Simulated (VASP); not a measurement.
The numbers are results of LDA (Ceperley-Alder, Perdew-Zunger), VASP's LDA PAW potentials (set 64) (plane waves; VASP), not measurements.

Input for VASP

**INCAR**
```
SYSTEM = BaTiO3
PREC = Accurate
ENCUT = 620
EDIFF = 1E-6
NELM = 100
ALGO = Normal
LREAL = .FALSE.
LASPH = .TRUE.
ISMEAR = 0
SIGMA = 0.05
LMAXMIX = 4
LWAVE = .FALSE.
LCHARG = .FALSE.
IBRION = 2
ISIF = 3
NSW = 40
EDIFFG = -0.02
PSTRESS = 200
```

**POSCAR**
```
BaTiO3
1.0
  3.8411436656   0.0000000000   0.0000000000
  0.0000000000   3.8411436656   0.0000000000
  0.0000000000   0.0000000000   3.8412068145
Ba Ti O
1 1 3
direct
  0.0000000000   1.0000000000   0.9934745272
  0.5000000000   0.5000000000   0.4948102125
  0.5000000000   0.5000000000   0.9925291975
  0.0000000000   0.5000000000   0.4915930312
  0.5000000000   0.0000000000   0.4915930312
```

File KPOINTS:
```
Automatic
0
G
6 6 6
0 0 0
```

POTCAR, in this order: Ba_sv Ti_sv O (LDA.64 set). Program: vasp_std.

Unless said otherwise, spin-orbit coupling is left out, though it shifts the bands of the heavy elements here.

Question: Estimate the energy per atom (σ→0), volume per atom, band gap (on the k-mesh).

Answer: 
```yaml
energy per atom (σ→0): -8.773 eV/atom
band gap (on the k-mesh): 1.87 eV
volume_per_atom: 11.32 Å³/atom
```

**OSZICAR**
```
...
   5 F= -.36797306E+02 E0= -.36797306E+02  d E =-.899742E-04
       N       E                     dE             d eps       ncg     rms          rms(c)
DAV:   1    -0.438625286611E+02    0.49416E-04   -0.18330E-02  2272   0.193E+00    0.295E-02
DAV:   2    -0.438626942003E+02   -0.16554E-03   -0.17796E-03  2000   0.281E-01    0.167E-02
DAV:   3    -0.438626955404E+02   -0.13401E-05   -0.58709E-05  2624   0.518E-02    0.107E-02
DAV:   4    -0.438626938564E+02    0.16840E-05   -0.60420E-06  2280   0.292E-02    0.202E-03
DAV:   5    -0.438626939710E+02   -0.11462E-06   -0.14229E-06  1656   0.982E-03
   6 F= -.36797352E+02 E0= -.36797352E+02  d E =-.456352E-04
```

The compound is BaTiO3 in the perovskite structure, set up with the symmetry of the tetragonal phase. This run relaxes it under an external pressure of 20 GPa, where the cell is practically cubic and the polar displacements have almost vanished. Symmetry was kept, so distortions that lower it aren't found.
